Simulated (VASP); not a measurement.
Here is the system:

```
ScF3
1.0
    4.04112     0.00000     0.00000
    0.00000     4.04112     0.00000
    0.00000     0.00000     4.04112
Sc F
1 3
Direct
  0.00000   0.00000   0.00000
  0.50000   0.00000   0.00000
  0.00000   0.50000   0.00000
  0.00000   0.00000   0.50000
```

Method: r2SCAN meta-GGA with spin-orbit coupling, VASP's PBE PAW potentials (set 64) (plane waves; VASP). Numerical set-up: 520 eV cut-off, 5×5×5 Γ-centred mesh, Gaussian smearing of 0.050 eV, potentials Sc_sv F.

Problem. The job: ScF$_{3}$ (space group Pm-3m), 4 atoms, r2SCAN+SOC, static run, 520 eV, 5×5×5 Γ-centred mesh, then bands in the same run along Γ–X–M–Γ–R–X and R–M with 8 k-points on each line. Roughly how much core time does it take on a busy server core?

Solution. About 10 core-minutes (one run on a shared machine, a rough figure). It had 10 irreducible k-points on the mesh besides those on the band lines, 40 bands, up to 3590 plane-wave coefficients per band (both spinor components) and 25 electronic steps.

The structure comes from a measured ScF3 entry (Pm-3m) of the Crystallography Open Database, whose conditions weren't checked. It was relaxed first.
